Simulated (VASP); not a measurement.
# KCuBr2 (CuAu-ordered zincblende type (invented)) (P-4m2) in VASP: a series of runs

KCuBr2 (CuAu-ordered zincblende type (invented)) is run at these levels: PBEsol; tasks: single point, relaxation of shape and atoms at fixed volume.

Program: VASP 6.6.1. These are calculated values, not measurements. Logs are shortened: lines on timing, memory, paths and dates and some standing lists are left out, and cuts for length are marked.

### Step 1. The cell of the first run

The structure is tetragonal, space group P-4m2 (No. 115). The conventional cell has a = 4.073 Å, b = 4.073 Å, c = 6.897 Å, α = 90.00°, β = 90.00°, γ = 90.00°. K (site symmetry -4m2) has 4 Br at 2.99 Å within 3.9 Å. Within 3.2 Å of Cu (site symmetry -4m2) lie 4 Br at 2.39 Å. Br (site symmetry 2mm) has 2 Cu at 2.39 Å and 2 K at 2.99 Å within 3.2 Å.

### Step 2. Single point, PBEsol (volume scaled by 0.9, then relaxed in part)

INCAR reads:

```
ALGO = Normal
EDIFF = 1E-7
ENCUT = 520
GGA = PS
ISIF = 2
ISMEAR = 0
LASPH = True
LCHARG = False
LREAL = False
LWAVE = False
NBANDS = 25
NELM = 60
PREC = Accurate
SIGMA = 0.02
```

KPOINTS reads:

```
k-points
0
Gamma
  6 6 4
```

POSCAR reads:

```
KCuBr2
1.0
    4.0726181562      0.0000000000      0.0000000000
    0.0000000000      4.0726181562      0.0000000000
    0.0000000000      0.0000000000      6.8968402258
K Cu Br
1 1 2
Direct
    0.0000000000      0.0000000000      0.0000000000
    0.5000000000      0.5000000000      0.5000000000
    0.0000000000      0.5000000000      0.3175360108
    0.5000000000      0.0000000000      0.6824639892
```

Potentials or basis: VASP PAW PBE potentials, release 64 (K_sv, Cu, Br).

On the command line:

```bash
cat potpaw_PBE.64/K_sv/POTCAR potpaw_PBE.64/Cu/POTCAR potpaw_PBE.64/Br/POTCAR > POTCAR
mpirun -np 1 vasp_std > vasp.out
```

OUTCAR:

```text
EDIFF = 1E-7
   ENCUT = 520
   GGA = PS
   ISIF = 2
   ISMEAR = 0
   LASPH = True
   LREAL = False
   NELM = 60
   PREC = Accurate

 ion  position               nearest neighbor table
   1  0.000  0.000  0.000-   3 2.99   4 2.99   3 2.99   4 2.99
   2  0.500  0.500  0.500-   3 2.39   4 2.39   4 2.39   3 2.39
   3  0.000  0.500  0.318-   2 2.39   2 2.39   1 2.99   1 2.99
   4  0.500  0.000  0.682-   2 2.39   2 2.39   1 2.99   1 2.99

  LATTYP: Found a simple tetragonal cell.
 ALAT       =     4.0726181562
 C/A-ratio  =     1.6934659625

  Lattice vectors:

 A1 = (   4.0726181562,   0.0000000000,   0.0000000000)
 A2 = (   0.0000000000,   4.0726181562,   0.0000000000)
 A3 = (   0.0000000000,   0.0000000000,   6.8968402258)

Analysis of symmetry for initial positions (statically):
=====================================================================
 Subroutine PRICEL returns:
 Original cell was already a primitive cell.

 Routine SETGRP: Setting up the symmetry group for a
 simple tetragonal supercell.

 Subroutine GETGRP returns: Found  8 space group operations
 (whereof  8 operations were pure point group operations)
 out of a pool of 16 trial point group operations.

The static configuration has the point symmetry D_2d.

Analysis of symmetry for dynamics (positions and initial velocities):
=====================================================================
 Subroutine PRICEL returns:
 Original cell was already a primitive cell.

 Routine SETGRP: Setting up the symmetry group for a
 simple tetragonal supercell.

 Subroutine GETGRP returns: Found  8 space group operations
 (whereof  8 operations were pure point group operations)
 out of a pool of 16 trial point group operations.

The dynamic configuration has the point symmetry D_2d.

 Subroutine INISYM returns: Found  8 space group operations
 (whereof  8 operations are pure point group operations),
 and found     1 'primitive' translations

----------------------------------------------------------------------------------------

                                     Primitive cell

  volume of cell :     114.3925

  direct lattice vectors                    reciprocal lattice vectors
     4.072618156  0.000000000  0.000000000     0.245542293  0.000000000  0.000000000
     0.000000000  4.072618156  0.000000000     0.000000000  0.245542293  0.000000000
     0.000000000  0.000000000  6.896840226     0.000000000  0.000000000  0.144993935

  length of vectors
     4.072618156  4.072618156  6.896840226     0.245542293  0.245542293  0.144993935

  position of ions in fractional coordinates (direct lattice)
     0.000000000  0.000000000  0.000000000
     0.500000000  0.500000000  0.500000000
     0.000000000  0.500000000  0.317536011
     0.500000000  0.000000000  0.682463989

  ion indices of the primitive-cell ions
   primitive index   ion index
                 1           1
                 2           2
                 3           3
                 4           4

----------------------------------------------------------------------------------------

 KPOINTS: k-points

Automatic generation of k-mesh.
 Grid dimensions read from file:
 generate k-points for:    6    6    4

 Generating k-lattice:

  Cartesian coordinates                     Fractional coordinates (reciprocal lattice)
     0.040923715  0.000000000  0.000000000     0.166666667  0.000000000  0.000000000
     0.000000000  0.040923715  0.000000000     0.000000000  0.166666667  0.000000000
     0.000000000  0.000000000  0.036248484     0.000000000  0.000000000  0.250000000

  Length of vectors
     0.040923715  0.040923715  0.036248484

  Shift w.r.t. Gamma in fractional coordinates (k-lattice)
     0.000000000  0.000000000  0.000000000

 Subroutine IBZKPT returns following result:
 ===========================================

 Found     30 irreducible k-points:

 Following reciprocal coordinates:
            Coordinates               Weight
  0.000000  0.000000  0.000000      1.000000
  0.166667  0.000000  0.000000      4.000000
  0.333333  0.000000  0.000000      4.000000
  0.500000  0.000000  0.000000      2.000000
  0.166667  0.166667  0.000000      4.000000
  0.333333  0.166667  0.000000      8.000000
[... 16 lines left out ...]
  0.333333  0.000000  0.500000      4.000000
  0.500000  0.000000  0.500000      2.000000
 [... further k-points ...]
   k-points           NKPTS =     30   k-points in BZ     NKDIM =     30   number of bands    NBANDS=     25
   number of dos      NEDOS =    301   number of ions     NIONS =      4
   total plane-waves  NPLWV =  48600
   dimension x,y,z NGX =    30 NGY =   30 NGZ =   54
   dimension x,y,z NGXF=    60 NGYF=   60 NGZF=  108
   ions per type =               1   1   2
   NGX,Y,Z   is equivalent  to a cutoff of  12.25, 12.25, 13.02 a.u.
   NGXF,Y,Z  is equivalent  to a cutoff of  24.49, 24.49, 26.03 a.u.
 SYSTEM =  unknown system
   PREC   = accura    normal or accurate (medium, high low for compatibility)
   ISTART =      0    job   : 0-new  1-cont  2-samecut
   ICHARG =      2    charge: 1-file 2-atom 10-const
   ISPIN  =      1    spin polarized calculation?
   LNONCOLLINEAR =      F non collinear calculations
   LSORBIT =      F    spin-orbit coupling
   LASPH  =      T    aspherical Exc in radial PAW
   ENCUT  =  520.0 eV  38.22 Ry    6.18 a.u.   7.57  7.57 12.82*2*pi/ulx,y,z
   NELM   =     60;   NELMIN=  2; NELMDL= -5     # of ELM steps
   EDIFF  = 0.1E-06   stopping-criterion for ELM
   LREAL  =      F    real-space projection
   EDIFFG = 0.1E-05   stopping-criterion for IOM
   NSW    =      0    number of steps for IOM
   IBRION =     -1    ionic relax: 0-MD 1-quasi-New 2-CG
   NFREE  =      0    steps in history (QN), initial steepest desc. (CG)
   ISIF   =      2    stress and relaxation
   ISYM   =      2    0-nonsym 1-usesym 2-fastsym
   POTIM  = 0.5000    time-step for ionic-motion
   TEBEG  =    0.0;   TEEND  =   0.0 temperature during run
   PSTRESS=    0.0 pullay stress
   NELECT =      34.0000    total number of electrons
   NUPDOWN=      -1.0000    fix difference up-down
   EMIN   =  10.00;   EMAX   =-10.00  energy-range for DOS
   EFERMI =   0.00;   METHOD = LEGACY
   ISMEAR =     0;   SIGMA  =   0.02  broadening in eV -4-tet -1-fermi 0-gaus
   EFERMI_NEDOS =   21; number of points for ismear=-14 and -15
   IALGO  =     38    algorithm
   IMIX   =      4    mixing-type and parameters
     AMIX     =   0.40;   BMIX     =  1.00
     AMIX_MAG =   1.60;   BMIX_MAG =  1.00
  volume/ion in A,a.u.               =      28.60       192.99
  Fermi-wavevector in a.u.,A,eV,Ry     =   1.092535  2.064591 16.240354  1.193632
  Thomas-Fermi vector in A             =   2.228802
   LORBIT       =      0    0 simple, 1 ext, 2 COOP (PROOUT), +10 PAW based schemes
   GGA     = PS    functional components
   LHFCALC =     F    Hartree Fock is set to
   AEXX    =    0.0000 exact exchange contribution
   IVDW    =     0    specifies the selected vdW correction
   LEPSILON=     F    determine dielectric tensor
   LRPA    =     F    only Hartree local field effects (RPA)
 non-spin polarized calculation
 Gauss-broadening in eV      SIGMA  =   0.02
  energy-cutoff  :      520.00
  volume of cell :      114.39
 maximum number of plane-waves:      3122
   NGX = 15   NGY = 15   NGZ = 25

 number of electron      33.9999982 magnetization

 Free energy of the ion-electron system (eV)
  ---------------------------------------------------
  ext. energy  EPLUGINS =         0.00000000
  ---------------------------------------------------
  free energy    TOTEN  =       -12.49757798 eV

  energy without entropy =      -12.49757798  energy(sigma->0) =      -12.49757798

 E-fermi :   1.7245     XC(G=0):  -8.2621

 val. band max:        1.6215223174   @ k =   0.0000   0.0000   0.5000
 cond. band min:       2.8951377224   @ k =   0.0000   0.0000   0.0000
 fundamental gap:      1.2736154050
 Fermi energy:         1.7244813874

 k-point     1 :       0.0000    0.0000    0.0000
  band No.  band energies     occupation
      1     -28.4990      2.00000
      2     -13.9107      2.00000
      3     -13.7205      2.00000
      4     -12.0825      2.00000
      5     -12.0825      2.00000
      6     -11.7594      2.00000
[... 17 lines left out ...]
     24       9.2399      0.00000
     25       9.5924      0.00000

 k-point     2 :       0.1667    0.0000    0.0000
  band No.  band energies     occupation
      1     -28.4963      2.00000
      2     -13.8686      2.00000
      3     -13.7018      2.00000
      4     -12.1040      2.00000
      5     -12.0787      2.00000
      6     -11.7841      2.00000
[... 17 lines left out ...]
     24       9.0308      0.00000
     25       9.1879      0.00000

 k-point     3 :       0.3333    0.0000    0.0000
  band No.  band energies     occupation
      1     -28.4909      2.00000
      2     -13.7797      2.00000
      3     -13.6691      2.00000
      4     -12.1172      2.00000
      5     -12.0712      2.00000
      6     -11.8598      2.00000
[... 17 lines left out ...]
     24       8.8304      0.00000
     25       8.9015      0.00000

 k-point     4 :       0.5000    0.0000    0.0000
  band No.  band energies     occupation
      1     -28.4882      2.00000
      2     -13.7310      2.00000
      3     -13.6573      2.00000
      4     -12.0962      2.00000
      5     -12.0674      2.00000
      6     -11.9231      2.00000
[... 17 lines left out ...]
     24       8.6295      0.00000
     25       8.9170      0.00000
[... 477 lines left out ...]
 k-point    22 :       0.1667    0.0000    0.5000
  band No.  band energies     occupation
      1     -28.4963      2.00000
      2     -14.0294      2.00000
      3     -13.4924      2.00000
      4     -12.0973      2.00000
      5     -12.0786      2.00000
      6     -11.8463      2.00000
[... 17 lines left out ...]
     24       8.3667      0.00000
     25       8.9724      0.00000

 k-point    23 :       0.3333    0.0000    0.5000
  band No.  band energies     occupation
      1     -28.4909      2.00000
      2     -13.8743      2.00000
      3     -13.5607      2.00000
      4     -12.1092      2.00000
      5     -12.0711      2.00000
      6     -11.8818      2.00000
[... 17 lines left out ...]
     24       8.9027      0.00000
     25       9.0825      0.00000

 k-point    24 :       0.5000    0.0000    0.5000
  band No.  band energies     occupation
      1     -28.4882      2.00000
      2     -13.7264      2.00000
      3     -13.6654      2.00000
      4     -12.1051      2.00000
      5     -12.0673      2.00000
      6     -11.9078      2.00000
[... 17 lines left out ...]
     24       8.7406      0.00000
     25       9.1568      0.00000

 [... further k-points ...]
[... 5 lines left out ...]
  --------------------------------------------------------------------------------------
  -------------------------------------------------------------------------------------
  Total        2.1457803      2.1457803      2.1764817      0.0000000      0.0000000     -0.0000000
  in kB       30.0537234     30.0537234     30.4837256      0.0000000      0.0000000     -0.0000000
  external PRESSURE =      30.1970575 kB  Pullay stress =       0.0000000 kB

 VOLUME and BASIS-vectors are now :
 -----------------------------------------------------------------------------
  energy-cutoff  :      520.00
  volume of cell :      114.39
      direct lattice vectors                 reciprocal lattice vectors
     4.072618156  0.000000000  0.000000000     0.245542293  0.000000000  0.000000000
     0.000000000  4.072618156  0.000000000     0.000000000  0.245542293  0.000000000
     0.000000000  0.000000000  6.896840226     0.000000000  0.000000000  0.144993935

 POSITION                                       TOTAL-FORCE (eV/Angst)
 -----------------------------------------------------------------------------------
      0.00000      0.00000      0.00000        -0.000000      0.000000      0.000000
      2.03631      2.03631      3.44842         0.000000     -0.000000      0.000000
      0.00000      2.03631      2.19000         0.000000      0.000000     -0.001885
      2.03631      0.00000      4.70685         0.000000      0.000000      0.001885
 -----------------------------------------------------------------------------------
    total drift:                                0.000000      0.000000      0.000000

  FREE ENERGIE OF THE ION-ELECTRON SYSTEM (eV)
  ---------------------------------------------------
  free  energy   TOTEN  =       -12.4975779815 eV

  energy  without entropy=      -12.4975779815  energy(sigma->0) =      -12.49757798
```

Run time: 50 s. Hardware: 1 thread of Intel Xeon 6975P-C (Granite Rapids), shared host; peak memory 0.26 GiB.

What came out:

- Free energy: -12.4976 eV
- Pressure: 3.0 GPa
- Band gap on the k mesh: 1.27 eV, indirect (least direct gap 1.32 eV)

Caveat: the cell differs from its parent crystal (volume scaled by 0.9, then relaxed in part); the PAW data sets were made with another functional, which shifts forces and pressure a little. A k mesh can miss the band edges.

### Step 3. Single point, PBEsol

This run uses another cell than the first one, of 29.87 Å³/atom, 1.044 times its volume.

INCAR reads:

```
SYSTEM = KCuBr2
PREC = Accurate
ENCUT = 520
EDIFF = 1E-6
ISMEAR = 0
SIGMA = 0.01
LREAL = .FALSE.
LASPH = .TRUE.
NELM = 60
ALGO = Normal
ISIF = 2
LWAVE = .FALSE.
LCHARG = .FALSE.
GGA = PS
NBANDS = 25
```

KPOINTS reads:

```
regular mesh
0
G
  6 6 4
  0 0 0
```

POSCAR reads:

```
KCuBr2
1.0
    4.1801970345      0.0000000000      0.0000000000
    0.0000000000      4.1801970345      0.0000000000
    0.0000000000      0.0000000000      6.8373748431
K Cu Br
1 1 2
Direct
    0.0000000000      0.0000000000      0.0000000000
    0.5000000000      0.5000000000      0.5000000000
    0.0000000000      0.5000000000      0.3212728609
    0.5000000000      0.0000000000      0.6787271391
```

Potentials or basis: VASP PAW PBE potentials, release 64 (K_sv, Cu, Br).

On the command line:

```bash
cat potpaw_PBE.64/K_sv/POTCAR potpaw_PBE.64/Cu/POTCAR potpaw_PBE.64/Br/POTCAR > POTCAR
mpirun -np 1 vasp_std > vasp.out
```

It took 42 s on 1 thread of Intel Xeon 6975P-C (Granite Rapids), shared host; peak memory 0.27 GiB.

Results (log left out):

* Free energy: -12.5718 eV
* Pressure: 1.7 GPa
* Band gap on the k mesh: 1.28 eV, indirect (least direct gap 1.32 eV)

Forces on the atoms (eV/Å):
```
K    0.000  0.000  0.000
Cu   0.000  0.000  0.000
Br   0.000  0.000 -0.003
Br   0.000  0.000  0.003
```

Levels at points of the mesh, in eV from the valence-band top:
```
           k point  band 13  band 14  band 15  band 16  band 17  band 18  band 19  band 20  band 21  band 22
(0.00, 0.00, 0.00)    -1.14    -1.01    -0.05    -0.04    -0.04     1.28     3.09     4.79     5.12     6.70
(0.50, 0.00, 0.00)    -1.18    -0.83    -0.70    -0.30    -0.24     3.47     4.26     4.43     6.11     6.61
(0.50, 0.50, 0.00)    -1.17    -1.17    -1.17    -0.73    -0.64     3.36     4.06     4.06     7.02     7.07
(0.00, 0.00, 0.50)    -1.14    -1.02    -0.25     0.00     0.00     2.77     2.97     4.19     5.05     6.01
(0.50, 0.00, 0.50)    -1.18    -0.81    -0.69    -0.29    -0.21     2.84     4.50     5.36     5.53     5.84
(0.50, 0.50, 0.50)    -1.17    -1.17    -1.17    -0.80    -0.57     4.19     4.19     4.28     5.71     7.04
```

Caveat: the PAW data sets were made with another functional, which shifts forces and pressure a little. A k mesh can miss the band edges.

[end of part 1 of 2]
